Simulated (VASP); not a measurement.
Output of a VASP run:

File OSZICAR:
```
...
   3 F= -.60346884E+02 E0= -.60346884E+02  d E =-.125791E-01
       N       E                     dE             d eps       ncg     rms          rms(c)
DAV:   1    -0.603339129399E+02    0.12967E-01   -0.57295E+00   684   0.725E+00    0.122E+00
DAV:   2    -0.603487620103E+02   -0.14849E-01   -0.19790E-01   775   0.160E+00    0.456E-01
DAV:   3    -0.603483442290E+02    0.41778E-03   -0.83197E-03  1040   0.294E-01    0.315E-01
DAV:   4    -0.603480743248E+02    0.26990E-03   -0.16898E-03   750   0.162E-01    0.164E-01
DAV:   5    -0.603481916940E+02   -0.11737E-03   -0.74920E-04   871   0.106E-01    0.694E-02
DAV:   6    -0.603482150592E+02   -0.23365E-04   -0.87774E-05   768   0.276E-02    0.608E-02
DAV:   7    -0.603482235946E+02   -0.85354E-05   -0.62163E-06   496   0.790E-03
   4 F= -.60348224E+02 E0= -.60348224E+02  d E =-.139187E-01
       N       E                     dE             d eps       ncg     rms          rms(c)
DAV:   1    -0.603474716434E+02    0.74342E-03   -0.10650E+00   684   0.315E+00    0.483E-01
DAV:   2    -0.603500750289E+02   -0.26034E-02   -0.35668E-02   784   0.690E-01    0.179E-01
DAV:   3    -0.603499526126E+02    0.12242E-03   -0.15131E-03  1040   0.125E-01    0.116E-01
DAV:   4    -0.603498791746E+02    0.73438E-04   -0.44373E-04   776   0.841E-02    0.572E-02
DAV:   5    -0.603499017537E+02   -0.22579E-04   -0.13911E-04   760   0.377E-02    0.332E-02
DAV:   6    -0.603499025575E+02   -0.80374E-06   -0.49649E-06   504   0.759E-03
   5 F= -.60349903E+02 E0= -.60349903E+02  d E =-.155977E-01
       N       E                     dE             d eps       ncg     rms          rms(c)
DAV:   1    -0.603505781146E+02   -0.67636E-03   -0.17859E-01   684   0.116E+00    0.214E-01
DAV:   2    -0.603510541018E+02   -0.47599E-03   -0.68737E-03   792   0.276E-01    0.923E-02
DAV:   3    -0.603510210637E+02    0.33038E-04   -0.35756E-04   984   0.602E-02    0.655E-02
DAV:   4    -0.603510019320E+02    0.19132E-04   -0.29558E-05   656   0.198E-02    0.456E-02
DAV:   5    -0.603509849344E+02    0.16998E-04   -0.39225E-05   600   0.281E-02    0.254E-02
DAV:   6    -0.603509848509E+02    0.83485E-07   -0.23702E-05   640   0.179E-02
   6 F= -.60350985E+02 E0= -.60350985E+02  d E =-.108229E-02
       N       E                     dE             d eps       ncg     rms          rms(c)
DAV:   1    -0.603509555885E+02    0.29346E-04   -0.17547E-01   686   0.115E+00    0.215E-01
DAV:   2    -0.603514252168E+02   -0.46963E-03   -0.68277E-03   792   0.276E-01    0.942E-02
DAV:   3    -0.603513933192E+02    0.31898E-04   -0.36033E-04   984   0.603E-02    0.656E-02
DAV:   4    -0.603513726916E+02    0.20628E-04   -0.30732E-05   656   0.203E-02    0.454E-02
DAV:   5    -0.603513554108E+02    0.17281E-04   -0.36057E-05   600   0.267E-02    0.253E-02
DAV:   6    -0.603513542175E+02    0.11933E-05   -0.22315E-05   616   0.180E-02
   7 F= -.60351354E+02 E0= -.60351354E+02  d E =-.145166E-02
       N       E                     dE             d eps       ncg     rms          rms(c)
DAV:   1    -0.603514900068E+02   -0.13460E-03   -0.68194E-02   688   0.769E-01    0.143E-01
DAV:   2    -0.603517024316E+02   -0.21242E-03   -0.27454E-03   772   0.180E-01    0.633E-02
DAV:   3    -0.603516936024E+02    0.88292E-05   -0.11143E-04   935   0.332E-02    0.410E-02
DAV:   4    -0.603516845179E+02    0.90844E-05   -0.14745E-05   564   0.151E-02
   8 F= -.60351685E+02 E0= -.60351685E+02  d E =-.330300E-03
```

File OUTCAR:
```
------------------------ aborting loop because EDIFF is reached ----------------------------------------
  FORCE on cell =-STRESS in cart. coord.  units (eV):
  Direction    XX          YY          ZZ          XY          YZ          ZX
  --------------------------------------------------------------------------------------
  Total       -1.9493172     -1.9493172     -0.5591553      0.0000000      0.0000000     -0.0000000
  in kB       -4.3411845     -4.3411845     -1.2452547      0.0000000      0.0000000     -0.0000000
  external PRESSURE =      -3.3092079 kB  Pullay stress =       0.0000000 kB
  volume of cell :      719.42
      direct lattice vectors                 reciprocal lattice vectors
     4.565011782  0.000000000  0.000000000     0.219057485  0.000000000  0.000000000
     0.000000000  4.565011782  0.000000000     0.000000000  0.219057485  0.000000000
     0.000000000  0.000000000 34.522405790     0.000000000  0.000000000  0.028966695
  FREE ENERGIE OF THE ION-ELECTRON SYSTEM (eV)
  ---------------------------------------------------
  free  energy   TOTEN  =       -60.3516845179 eV

  energy  without entropy=      -60.3516845179  energy(sigma->0) =      -60.35168452

 reached required accuracy - stopping structural energy minimisation
```
(Selected blocks of OUTCAR.)

**POSCAR**
```
BaS(100) slab
1
    4.5650117820     0.0000000000     0.0000000000
    0.0000000000     4.5650117820    -0.0000000000
   -0.0000000000    -0.0000000000    34.5224057904
Ba S
6 6
Direct
  0.0000000000   0.5000000000   0.2662420000
  0.5000000000   0.0000000000   0.3597450000
  0.0000000000   0.5000000000   0.4532480000
  0.5000000000   0.0000000000   0.5467520000
  0.0000000000   0.5000000000   0.6402550000
  0.5000000000   0.0000000000   0.7337580000
  0.0000000000   0.5000000000   0.3597450000
  0.5000000000   0.0000000000   0.2662420000
  0.0000000000   0.5000000000   0.5467520000
  0.5000000000   0.0000000000   0.4532480000
  0.0000000000   0.5000000000   0.7337580000
  0.5000000000   0.0000000000   0.6402550000
```

Write an INCAR and KPOINTS that could have produced this output.

Several could match; the one computed here: the input of the run itself, PBE GGA, plane waves, VASP's PBE PAW potentials (set 64).

KPOINTS:
```
Automatic mesh
0
Gamma
5 5 1
0 0 0
```

INCAR:
```
ALGO=Normal
DIPOL=0.5 0.5 0.5
EDIFF=1E-5
EDIFFG=-0.03
ENCUT=400
GGA=PE
IBRION=2
IDIPOL=3
ISIF=2
ISMEAR=0
LASPH=.TRUE.
LCHARG=.FALSE.
LDIPOL=.TRUE.
LMAXMIX=4
LREAL=.FALSE.
LWAVE=.TRUE.
NELM=100
NELMIN=4
NSW=50
PREC=Normal
SIGMA=0.05
SYSTEM=BaS(100) slab
```

POTCAR, in this order: Ba_sv S (PBE.64 set). Program: vasp_std.

The cell is a thin slab with vacuum, built from BaS (rock salt): (100) face.
